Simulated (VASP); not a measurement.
## Which magnetic order does free-standing square Fe monolayer, spacing 2.394 A take?

Wanted: the lowest of several collinear orders of free-standing square Fe monolayer, spacing 2.394 A.

Method: PBE, DFT+U (Fe d 4 eV), spin-polarised from a ferromagnetic start; plane waves and PAW (Fe), in the first sound run; inputs show where later runs differ, in VASP 6.6.1.

This is a report of a sequence of runs, with most program output left out.

## (1) Set-up

The cell holds 4 atoms: 4 Fe. Its edges and angles: a = 4.788 Å, b = 4.788 Å, c = 14.000 Å, α = 90.0°, β = 90.0°, γ = 90.0°. It derives from Fe (free-standing square Fe monolayer, spacing 2.394 A), repeated 2×2×1. model lattice. Vacuum lies along c.

Structure file:

```cif
data_structure
_symmetry_space_group_name_H-M 'P 1'
_symmetry_Int_Tables_number 1
_cell_length_a 4.7880
_cell_length_b 4.7880
_cell_length_c 14.0000
_cell_angle_alpha 90.000
_cell_angle_beta 90.000
_cell_angle_gamma 90.000
_cell_volume 320.95
loop_
_atom_site_label
_atom_site_type_symbol
_atom_site_fract_x
_atom_site_fract_y
_atom_site_fract_z
_atom_site_occupancy
Fe1 Fe 0.00000 0.00000 0.50000 1
Fe2 Fe 0.00000 0.50000 0.50000 1
Fe3 Fe 0.50000 0.00000 0.50000 1
Fe4 Fe 0.50000 0.50000 0.50000 1
```

## (2) Relax in the ferromagnetic state

All later runs share one geometry, relaxed here from a start with parallel moments; where they turned over, the text says so.

Contents of INCAR:

```
SYSTEM = Fe
PREC = Normal
ENCUT = 350
EDIFF = 1E-05
NELM = 120
ISMEAR = 1
SIGMA = 0.05
LREAL = .FALSE.
ALGO = Normal
GGA = PE
NBANDS = 31
ISPIN = 2
MAGMOM = 3 3 3 3
LDAU = .TRUE.
LDAUTYPE = 2
LDAUL = 2
LDAUU = 4
LDAUJ = 0
LDAUPRINT = 1
LASPH = .TRUE.
LMAXMIX = 4
LORBIT = 11
LWAVE = .FALSE.
LCHARG = .FALSE.
KPAR = 2
IBRION = 2
NSW = 30
ISIF = 2
EDIFFG = -0.02
POTIM = 0.4
MAXMIX = 40
```

Contents of POSCAR:

```
Fe
1.0
    4.7880000000      0.0000000000      0.0000000000
    0.0000000000      4.7880000000      0.0000000000
    0.0000000000      0.0000000000     14.0000000000
Fe
4
Direct
    0.0000000000      0.0000000000      0.5000000000
    0.0000000000      0.5000000000      0.5000000000
    0.5000000000      0.0000000000      0.5000000000
    0.5000000000      0.5000000000      0.5000000000
```

Contents of KPOINTS:

```
Automatic mesh
0
Gamma
5 5 1
0 0 0
```

PAW data sets: Fe (PBE family, release 64).

Command:

```sh
mpirun -np 2 vasp_std
```

Elapsed: 33 s, on 2 MPI ranks of Intel Xeon Platinum 8259CL at 2.50GHz (Skylake/Cascade Lake), shared host; peak memory 0.46 GiB; 64 s of CPU time.

The magnetic state follows from one typed start and may not be the lowest. A U on the itinerant d states of such a compound is hard to justify; it moves the bands at the Fermi level and favours large moments. The run keeps the 16 symmetry operations of its start, so it cannot find a distortion of lower symmetry.

The forces vanish from the start, and no atom moves.

This step gave:

| Quantity | Value |
| --- | --- |
| electronic cycles | 23 |
| electrons | 32 |
| free energy (TOTEN) | -15.49 eV |
| energy at zero smearing | -15.49 eV |
| Fermi energy | -2.755 eV |
| moment of the cell, from the last line of the log | 12.64 μB |
| labelled metallic, from the levels on this mesh | yes |

Spin moment in the PAW sphere by atom:

```csv
atom,spin moment in the PAW sphere (μB)
Fe1,3.28
Fe2,3.28
Fe3,3.28
Fe4,3.28
```

The start already met the threshold, so nothing moved.

## (3) Magnetic order, start order fm, signs ++++

This step: PBE, DFT+U (Fe d 4 eV), spin-polarised, from parallel moments; plane waves and PAW (Fe) (VASP 6.6.1).

Each run starts from other signs of the moments at the same geometry and cutoff; gentle mixing helps it keep them. Any wave vector in a name is a fraction of the reciprocal vectors of the first cell as typed.

Contents of INCAR:

```
SYSTEM = Fe
PREC = Normal
ENCUT = 350
EDIFF = 1E-06
NELM = 150
ISMEAR = 1
SIGMA = 0.05
LREAL = .FALSE.
ALGO = Normal
GGA = PE
NBANDS = 30
ISPIN = 2
MAGMOM = 3 3 3 3
LDAU = .TRUE.
LDAUTYPE = 2
LDAUL = 2
LDAUU = 4
LDAUJ = 0
LDAUPRINT = 1
LASPH = .TRUE.
LMAXMIX = 4
LORBIT = 11
LWAVE = .FALSE.
LCHARG = .TRUE.
KPAR = 2
AMIX = 0.2
BMIX = 1E-04
AMIX_MAG = 0.8
BMIX_MAG = 1E-04
```

POSCAR is that of step 2.

KPOINTS is that of step 2.

Command:

```sh
mpirun -np 2 vasp_std
```

Run time: 28 s. Hardware: 2 MPI ranks; peak memory 0.45 GiB; 53 s of CPU time.

Numbers from this step:

- electronic cycles: 18

Spin density in the ca plane at fractional y = 0.000, with atoms of Fe within 0.2 Å of it.

Ten even steps from '0' (0.0 e/Å³) to '9' (4.5 e/Å³), each cell a mean:
```
0000000000000000002574100000000000000000
0000000000000000000110000000000000000000
0000000000000000000000000000000000000000
0000000000000000000000000000000000000000
0000000000000000000110000000000000000000
0000000000000000002574100000000000000000
0000000000000000002795100000000000000000
0000000000000000001332000000000000000000
0000000000000000000000000000000000000000
0000000000000000000000000000000000000000
0000000000000000000000000000000000000000
0000000000000000001342000000000000000000
0000000000000000002895100000000000000000
```
Columns run along c (14.0 Å), rows up along a (4.8 Å). Atoms in or near the plane, at fractional coordinates: Fe at (0.50, 0.00), Fe at (0.50, 0.50).

Valence density in the ca plane at fractional y = 0.000, with atoms of Fe within 0.2 Å of it. It is the smooth field of the valence electrons, not physical close to the nuclei.

Values in e/Å³, 7 rows by 16 columns, each cell a mean:
```
0.0 0.0 0.0 0.0 0.0 0.0 0.1 1.6 2.5 0.1 0.0 0.0 0.0 0.0 0.0 0.0
0.0 0.0 0.0 0.0 0.0 0.0 0.1 0.3 0.4 0.1 0.0 0.0 0.0 0.0 0.0 0.0
0.0 0.0 0.0 0.0 0.0 0.0 0.1 1.1 1.8 0.1 0.0 0.0 0.0 0.0 0.0 0.0
0.0 0.0 0.0 0.0 0.0 0.0 0.1 2.6 4.2 0.1 0.0 0.0 0.0 0.0 0.0 0.0
0.0 0.0 0.0 0.0 0.0 0.0 0.1 0.6 0.9 0.1 0.0 0.0 0.0 0.0 0.0 0.0
0.0 0.0 0.0 0.0 0.0 0.0 0.1 0.4 0.6 0.1 0.0 0.0 0.0 0.0 0.0 0.0
0.0 0.0 0.0 0.0 0.0 0.0 0.1 2.3 3.7 0.1 0.0 0.0 0.0 0.0 0.0 0.0
```
Columns run along c (14.0 Å), rows up along a (4.8 Å). Atoms in or near the plane, at fractional coordinates: Fe at (0.50, 0.00), Fe at (0.50, 0.50).

The largest moment at the end is 3.28 μB, and the moments of the cell sum to 12.64 μB.

## (4) Magnetic order, start order AFM 1, signs +--+

This step: PBE, DFT+U (Fe d 4 eV), spin-polarised, from moments of both signs; plane waves and PAW (Fe) (VASP 6.6.1).

Edit INCAR of step 3 so:

```diff
@@ -12,3 +12,3 @@
 ISPIN = 2
-MAGMOM = 3 3 3 3
+MAGMOM = 3 -3 -3 3
 LDAU = .TRUE.
```

POSCAR is that of step 3.

KPOINTS is that of step 3.

Command:

```sh
mpirun -np 2 vasp_std
```

The job ended after 30 s (2 MPI ranks; peak memory 0.45 GiB).

This step gave:

| Quantity | Value |
| --- | --- |
| electronic cycles | 19 |
| free energy (TOTEN) | -15.08 eV |
| energy at zero smearing | -15.08 eV |
| Fermi energy | -2.803 eV |

Spin moment in the PAW sphere by atom:

```csv
atom,spin moment in the PAW sphere (μB)
Fe1,3.50
Fe2,-3.50
Fe3,-3.50
Fe4,3.50
```

Spin density in the ca plane at fractional y = 0.000, with atoms of Fe within 0.2 Å of it.

Ten even steps from '0' (-4.4 e/Å³) to '9' (4.4 e/Å³), each cell a mean:
```
4444444444444444556787555444444444444444
4444444444444444555555554444444444444444
4444444444444444455555544444444444444444
4444444444444444444444444444444444444444
4444444444444444444444444444444444444444
4444444444444444443212444444444444444444
4444444444444444443002444444444444444444
4444444444444444444333444444444444444444
4444444444444444444444444444444444444444
4444444444444444444444444444444444444444
4444444444444444555555554444444444444444
4444444444444444555666555444444444444444
4444444444444444556997555444444444444444
```
Columns run along c (14.0 Å), rows up along a (4.8 Å). Atoms in or near the plane, at fractional coordinates: Fe at (0.50, 0.00), Fe at (0.50, 0.50).

Valence density in the ca plane at fractional y = 0.000, with atoms of Fe within 0.2 Å of it. It is the smooth field of the valence electrons, not physical close to the nuclei.

Ten steps, logarithmic in the rise over the least value, from '0' (0.0 e/Å³) to '9' (7.4 e/Å³), each cell a mean:
```
0000000000000000136897421000000000000000
0000000000000000124675321000000000000000
0000000000000000123443211000000000000000
0000000000000000123443211000000000000000
0000000000000000124675321000000000000000
0000000000000000136897421000000000000000
0000000000000000136998521000000000000000
0000000000000000125787421000000000000000
0000000000000000123554311000000000000000
0000000000000000123343211000000000000000
0000000000000000123554311000000000000000
0000000000000000125787421000000000000000
0000000000000000136998521000000000000000
```
Columns run along c (14.0 Å), rows up along a (4.8 Å). Atoms in or near the plane, at fractional coordinates: Fe at (0.50, 0.00), Fe at (0.50, 0.50).

The largest moment at the end is 3.50 μB, and the moments of the cell sum to 0.00 μB.

## (5) Magnetic order, start order AFM 2, signs ++--

Edit INCAR of step 4 so:

```diff
@@ -12,3 +12,3 @@
 ISPIN = 2
-MAGMOM = 3 -3 -3 3
+MAGMOM = 3 3 -3 -3
 LDAU = .TRUE.
@@ -23,3 +23,3 @@
 LWAVE = .FALSE.
-LCHARG = .TRUE.
+LCHARG = .FALSE.
 KPAR = 2
```

POSCAR is that of step 4.

KPOINTS is that of step 4.

Command:

```sh
mpirun -np 2 vasp_std
```

It took 56 s on 2 MPI ranks; peak memory 0.49 GiB.

Spin moment in the PAW sphere by atom:

```csv
atom,spin moment in the PAW sphere (μB)
Fe1,3.18
Fe2,3.18
Fe3,-3.18
Fe4,-3.18
```

The largest moment at the end is 3.18 μB, and the moments of the cell sum to 0.00 μB.

## (6) Magnetic order, start order ferri 3, signs +++-

Edit INCAR of step 5 so:

```diff
@@ -12,3 +12,3 @@
 ISPIN = 2
-MAGMOM = 3 3 -3 -3
+MAGMOM = 3 3 3 -3
 LDAU = .TRUE.
```

POSCAR is that of step 5.

KPOINTS is that of step 5.

Command:

```sh
mpirun -np 2 vasp_std
```

Wall time 58 s (2 MPI ranks); peak memory 0.47 GiB; 1.9 min of CPU time.

Spin moment in the PAW sphere by atom:

```csv
atom,spin moment in the PAW sphere (μB)
Fe1,3.48
Fe2,3.11
Fe3,3.11
Fe4,-3.65
```

The largest moment at the end is 3.65 μB, and the moments of the cell sum to 5.83 μB.

## (7) Side by side

Times are for 2 MPI ranks of Intel Xeon Platinum 8259CL at 2.50GHz (Skylake/Cascade Lake), shared host. The runs compared:

```csv
no.,start order,energy at zero smearing (eV),"moment of the cell, from the last line of the log (μB)",time,memory (GiB)
1,fm,-15.49,12.64,28 s,0.45
2,afm 1,-15.08,0,30 s,0.45
3,afm 2,-15.89,0,56 s,0.49
4,ferri 3,-15.52,5.832,58 s,0.47
```

## (8) No spin polarisation

This step: PBE, DFT+U (Fe d 4 eV), no spin polarisation; plane waves and PAW (Fe) (VASP 6.6.1).

A run without spin shows what magnetism as such gains.

Edit INCAR of step 6 so:

```diff
@@ -10,5 +10,3 @@
 GGA = PE
-NBANDS = 30
-ISPIN = 2
-MAGMOM = 3 3 3 -3
+NBANDS = 22
 LDAU = .TRUE.
```

POSCAR is that of step 6.

KPOINTS is that of step 6.

Command:

```sh
mpirun -np 2 vasp_std
```

Wall time 16 s (2 MPI ranks); peak memory 0.37 GiB; 31 s of CPU time.

This run has no spin polarisation, so a moment on Fe, if there is one, isn't seen. A U on the itinerant d states of such a compound is hard to justify; it moves the bands at the Fermi level.

Numbers from this step:

| Property | Result |
| --- | --- |
| electronic cycles | 26 |
| free energy (TOTEN) | -4.596 eV |
| energy at zero smearing | -4.595 eV |
| Fermi energy | -3.780 eV |

Energy at zero smearing: -4.59485 eV.

## (9) Summary

This step: collinear magnetic orders, PBE, DFT+U (Fe d 4 eV); plane waves and PAW (VASP 6.6.1).

This step runs nothing: it gathers the runs above.

Numbers from this step:

```yaml
mean_moment_in_the_lowest_run: 3.182 μB
constant_fitted_for_the_nearest_pairs: 25.86 meV
```

Orders, by row:

```csv
order,signs,energy above the lowest (meV/magnetic atom),total moment (μB),mean moment on carriers (μB),gap on the mesh (eV),"signs at the end, of the atoms given a moment"
fm,++++,100,12.64,3.279,0,++++
afm 1,+--+,203.5,0,3.499,0,+--+
afm 2,++--,0,0,3.182,0,++--
ferri 3,+++-,93.46,5.831,3.34,0,+++-
nm,,2824,0,0,0,-
```

E = E0 - sum over pairs, each once, of J e_i.e_j with unit vectors; J > 0 favours parallel moments; fitted to the orders that kept their signs. Exchange, by row:

```csv
pair,"distance, in the start or the relaxed cell (Å)",J (meV)
Fe-Fe,2.39,25.86
Fe-Fe,3.39,-37.13
```

## (10) What came out

```json
{"mean moment in the lowest run": "3.18 μB", "constant fitted for the nearest pairs": "25.9 meV"}
```

The lowest run started as afm 2 and holds 3.18 μB on average over the atoms that were given a moment; the next state, from ferri 3, lies 93.5 meV a magnetic atom higher. It ends with the signs ++-- and a net moment of 0.00 μB a cell: opposed moments that cancel. The fit leaves 7.50 meV a magnetic atom unexplained; shells that turn over together are lumped into one constant. On this k mesh the moments and energy differences of a metal are not converged, and no denser mesh was tried, so the order found is tentative. No other collinear orders were tried, and their comparison leaves spin-orbit coupling out. U on a cell of metallic elements alone is a test of sensitivity more than a model of the material.

[Lines on the potential files, build, host, timing and source positions are cut from VASP's logs without a mark.]

[Logs are printed without paths, hosts, clocks, repeated set-up lines and the standing remarks that a program may print on its own settings, such as how far it seeks lower states.]

[Hosts, paths, dates, database ids (printed as entryN), source tags and the programs' standing remarks are cut or masked in the printed files.]

[In band tables of VASP the shares of atoms and orbitals are scaled to a sum of 1 inside the atoms' spheres.]

[Runs that stopped without an error message from VASP are left out.]
